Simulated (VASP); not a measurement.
Method: PBEsol GGA, VASP's PBE PAW potentials (set 64) (plane waves; VASP 6.6.1).

A VASP calculation is set up with these files.

KPOINTS:
```
Automatic mesh
0
Gamma
7 7 5
0 0 0
```

File POSCAR:
```
SrMgH4
1
    1.9671094196    -6.6132344533     0.0000000000
    1.9671094196     6.6132344533     0.0000000000
    0.0000000000     0.0000000000     5.5118709818
Sr Mg H
2 2 8
Direct
  0.1503646420   0.8496353580   0.2483814097
  0.8496353580   0.1503646420   0.7483814097
  0.4149321884   0.5850678116   0.2615825585
  0.5850678116   0.4149321884   0.7615825585
  0.3197677545   0.6802322455   0.0081356769
  0.6802322455   0.3197677545   0.5081356769
  0.3097796112   0.6902203888   0.4935656339
  0.6902203888   0.3097796112   0.9935656339
  0.0725619709   0.9274380291   0.7717537085
  0.9274380291   0.0725619709   0.2717537085
  0.5414664882   0.4585335118   0.2155810126
  0.4585335118   0.5414664882   0.7155810126
```

**INCAR**
```
! general
SYSTEM   = SrMgH4
PREC     = Accurate
ENCUT    = 400
LREAL    = F   ! projection in real space or not
LASPH    = T   ! aspherical one-centre terms

! electronic loop
EDIFF    = 1E-7   ! SCF stop (eV)
NELM     = 100
ALGO     = Normal
LMAXMIX  = 4   ! l cut-off of mixed one-centre charges

! smearing
ISMEAR   = 0
SIGMA    = 0.01   ! width (eV)

! functional
GGA      = PS   ! PBEsol

! ions
ISIF     = 2   ! forces and stress, cell fixed

! output
LWAVE    = F
LCHARG   = F

! other
LCALCPOL = T
DIPOL    = 0.123 0.137 0.151
```

POTCAR, in this order: Sr_sv Mg H (PBE.64 set). Program: vasp_std.

The resulting files:

OSZICAR:
```
       N       E                     dE             d eps       ncg     rms          rms(c)
DAV:   1     0.118651886337E+03    0.11865E+03   -0.12301E+04  2216   0.977E+02
DAV:   2    -0.288265866573E+02   -0.14748E+03   -0.14045E+03  2854   0.224E+02
DAV:   3    -0.399492928847E+02   -0.11123E+02   -0.11087E+02  3634   0.519E+01
DAV:   4    -0.403033892917E+02   -0.35410E+00   -0.35365E+00  3261   0.784E+00
DAV:   5    -0.403088753552E+02   -0.54861E-02   -0.54860E-02  3236   0.852E-01    0.257E+01
DAV:   6    -0.383187731994E+02    0.19901E+01   -0.16194E+00  2698   0.543E+00    0.155E+01
DAV:   7    -0.377319834850E+02    0.58679E+00   -0.28152E+00  2761   0.728E+00    0.250E+00
DAV:   8    -0.377157736733E+02    0.16210E-01   -0.25237E-01  3117   0.219E+00    0.704E-01
DAV:   9    -0.377157998014E+02   -0.26128E-04   -0.13104E-02  3050   0.555E-01    0.483E-01
DAV:  10    -0.377158070021E+02   -0.72007E-05   -0.23035E-03  3282   0.281E-01    0.187E-01
DAV:  11    -0.377157276805E+02    0.79322E-04   -0.76887E-04  2747   0.156E-01    0.972E-02
DAV:  12    -0.377157333692E+02   -0.56887E-05   -0.77086E-05  2876   0.447E-02    0.543E-02
DAV:  13    -0.377157311908E+02    0.21784E-05   -0.16064E-05  2796   0.183E-02    0.146E-02
DAV:  14    -0.377157321441E+02   -0.95323E-06   -0.25657E-06  2897   0.795E-03    0.546E-03
DAV:  15    -0.377157320706E+02    0.73459E-07   -0.20032E-07  2365   0.257E-03
   1 F= -.37715732E+02 E0= -.37715732E+02  d E =-.236583E-15
```

OUTCAR:
```
------------------------ aborting loop because EDIFF is reached ----------------------------------------
  FORCE on cell =-STRESS in cart. coord.  units (eV):
  Direction    XX          YY          ZZ          XY          YZ          ZX
  --------------------------------------------------------------------------------------
  Total        1.2654268      3.0941623     -1.4272606      0.0000000      0.0000000      0.0000000
  in kB       14.1376145     34.5686317    -15.9456554      0.0000000      0.0000000      0.0000000
  external PRESSURE =      10.9201969 kB  Pullay stress =       0.0000000 kB
  volume of cell :      143.41
      direct lattice vectors                 reciprocal lattice vectors
     1.967109420 -6.613234453  0.000000000     0.254180065 -0.075605969  0.000000000
     1.967109420  6.613234453  0.000000000     0.254180065  0.075605969  0.000000000
     0.000000000  0.000000000  5.511870982     0.000000000  0.000000000  0.181426598
 POSITION                                       TOTAL-FORCE (eV/Angst)
 -----------------------------------------------------------------------------------
      1.96711      4.62444      1.36905         0.000000     -0.107018     -0.045315
      1.96711     -4.62444      4.12498         0.000000      0.107018     -0.045315
      1.96711      1.12515      1.44181         0.000000      0.909895      0.326498
      1.96711     -1.12515      4.19774         0.000000     -0.909895      0.326498
      1.96711      2.38384      0.04484         0.000000      0.040779      0.023642
      1.96711     -2.38384      2.80078         0.000000     -0.040779      0.023642
      1.96711      2.51594      2.72047         0.000000      0.174036     -0.052095
      1.96711     -2.51594      5.47641         0.000000     -0.174036     -0.052095
      1.96711      5.65350      4.25381         0.000000     -0.141246      0.182317
      1.96711     -5.65350      1.49787         0.000000      0.141246      0.182317
      1.96711     -0.54846      1.18825         0.000000     -0.993292     -0.435048
      1.96711      0.54846      3.94419         0.000000      0.993292     -0.435048
 -----------------------------------------------------------------------------------
    total drift:                               -0.000000     -0.000000     -0.000338
  FREE ENERGIE OF THE ION-ELECTRON SYSTEM (eV)
  ---------------------------------------------------
  free  energy   TOTEN  =       -37.7157320706 eV

  energy  without entropy=      -37.7157320706  energy(sigma->0) =      -37.71573207

            Ionic dipole moment: p[ion]=(    -4.56369    -2.96273   -21.16542 ) |e| Angst

 Total electronic dipole moment: p[elc]=(     0.00000    -0.00000     0.37690 ) |e| Angst
```
(Selected blocks of OUTCAR.)

File OUTCAR:
```
 val. band max:        0.8710963997   @ k =   0.0000   0.0000   0.4000

 cond. band min:       2.5678560258   @ k =   0.0000   0.0000   0.0000


 Fermi energy:         0.9220812845

 k-point     1 :       0.0000    0.0000    0.0000
  band No.  band energies     occupation
      1     -33.0330      2.00000
      2     -33.0205      2.00000
      3     -15.2388      2.00000
      4     -15.2173      2.00000
      5     -15.1140      2.00000
      6     -15.0964      2.00000
      7     -14.9484      2.00000
      8     -14.9188      2.00000
      9      -5.7149      2.00000
     10      -3.4163      2.00000
     11      -2.2471      2.00000
     12      -2.1113      2.00000
     13      -1.2675      2.00000
     14      -0.5840      2.00000
     15       0.3233      2.00000
     16       0.6835      2.00000
     17       2.5679      0.00000
     18       4.0224      0.00000
     19       5.1433      0.00000
     20       5.3849      0.00000
     21       6.0022      0.00000
     22       6.0260      0.00000
     23       6.6551      0.00000

 k-point     2 :       0.1429    0.0000    0.0000
  band No.  band energies     occupation
      1     -33.0292      2.00000
      2     -33.0179      2.00000
      3     -15.2230      2.00000
      4     -15.2046      2.00000
      5     -15.1102      2.00000
      6     -15.1030      2.00000
      7     -15.0024      2.00000
      8     -14.9863      2.00000
      9      -5.4741      2.00000
     10      -3.2854      2.00000
     11      -2.1957      2.00000
     12      -1.9046      2.00000
     13      -1.3163      2.00000
     14      -0.8314      2.00000
     15      -0.0025      2.00000
     16       0.3904      2.00000
     17       2.6333      0.00000
     18       4.0590      0.00000
     19       4.8297      0.00000
     20       5.6265      0.00000
     21       6.2834      0.00000
     22       6.4322      0.00000
     23       6.6429      0.00000

 k-point     3 :       0.2857    0.0000    0.0000
...
```

The structure comes from a computed database's SrMgH4 entry (Cmc2_1); how it stands against other phases isn't given here. It was relaxed first, and the atoms were then moved 0.7 of the way from the relaxed polar structure towards a centrosymmetric one, in a fixed cell. The run is thus one point on a polarisation path, not a minimum, which is why large forces remain.
